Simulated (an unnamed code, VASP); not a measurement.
Two plane-wave programs on Ge3PdRu

Contents of INCAR:

```
SYSTEM = Ge3PdRu
PREC = Accurate
ENCUT = 600
EDIFF = 1E-7
ISMEAR = 0
SIGMA = 0.1
LREAL = .False.
LASPH = .True.
NELM = 100
ALGO = Normal
ISIF = 3
LWAVE = .False.
LCHARG = .False.
GGA = PE
IBRION = 2
NSW = 90
EDIFFG = -0.04
```

Contents of KPOINTS:

```
Automatic mesh
0
Gamma
  4 4 4
  0 0 0
```

POSCAR

```
Ge3PdRu
1.0
    4.4565955600      0.0000000000      0.0000000000
    0.0000000000      4.4565955600      0.0000000000
    0.0000000000      0.0000000000      4.4565955600
Ge Ru Pd
3 1 1
Direct
    0.0000000000      0.5000000000      0.5000000000
    0.5000000000      0.0000000000      0.5000000000
    0.5000000000      0.5000000000      0.0000000000
    0.0000000000      0.0000000000      0.0000000000
    0.5000000000      0.5000000000      0.5000000000
```

Input for the unnamed code:

```yaml
crystal:
  lattice:
    - [4.45659556, 0.0, 0.0]
    - [0.0, 4.45659556, 0.0]
    - [0.0, 0.0, 4.45659556]
  atoms:
    - { symbol: Ge, position: [0.0, 0.5, 0.5] }
    - { symbol: Ge, position: [0.5, 0.0, 0.5] }
    - { symbol: Ge, position: [0.5, 0.5, 0.0] }
    - { symbol: Ru, position: [0.0, 0.0, 0.0] }
    - { symbol: Pd, position: [0.5, 0.5, 0.5] }
basis:
  ecutwfc: 420
kpoints:
  mp_grid: { grid: [4, 4, 4] }
hamiltonian:
  xc: pbe
scf:
  occupations: { method: gaussian, width: 0.1 }
  lower_state_search: "off"
output:
  forces: true
  stress: true
  eigenvalues: true
relax:
  adjacent_minimum: "off"
  f_tol: 0.04
  max_steps: 70
  cell: { stress_tol: 0.4 }
```

Change from the starting cell: species swapped into the Ca3BiN type (Pm-3m, No. 221).

Alike in both runs: task relaxation of cell and atoms; functional PBE; k mesh 4 × 4 × 4; occupations gaussian, width 0.1 eV; no spin polarisation.

|  | VASP | unnamed code |
| --- | --- | --- |
| version | VASP 6.6.1 | unnamed code |
| potentials or method | VASP PAW PBE potentials, release 64 (Ge_d, Ru_pv, Pd) | scalar-relativistic, plane waves, PAW |
| plane-wave cutoff (eV) | 600 | 420 |
| valence electrons in the cell | 66 | 76 |

```csv
,VASP,unnamed code,unnamed code less VASP
"gap on the k mesh at the Fermi level, each at its own relaxed structure (eV)",none,none,-
relaxed volume (Å³/atom),21.35,21.23,-0.129
relaxed cell length with the largest relative difference (Å),4.744,4.734,-0.0096
energy change over the relaxation (meV/atom),-213,-208,+4.3
```

A gap of «none» marks a metal or a gap that the smearing closes. The two sets of potentials don't hold the same shells in valence.

Caveats: the volume moved by over 15 % (VASP).

Time and hardware:

- unnamed code: 18 s of wall time on 1 thread of an Intel Xeon Platinum 8259CL (Skylake/Cascade Lake), started by `dft run input.yaml --threads 1 --pin off --max-ram 2560MiB --backend cpu --events-out ev --progress --plain --runs-dir out`.

Each time is that of a single run on a shared host, so it is rough. The unnamed code's time covers its whole relaxation, of 5 steps. The unnamed code was a development build. These times show the scale of the cost.
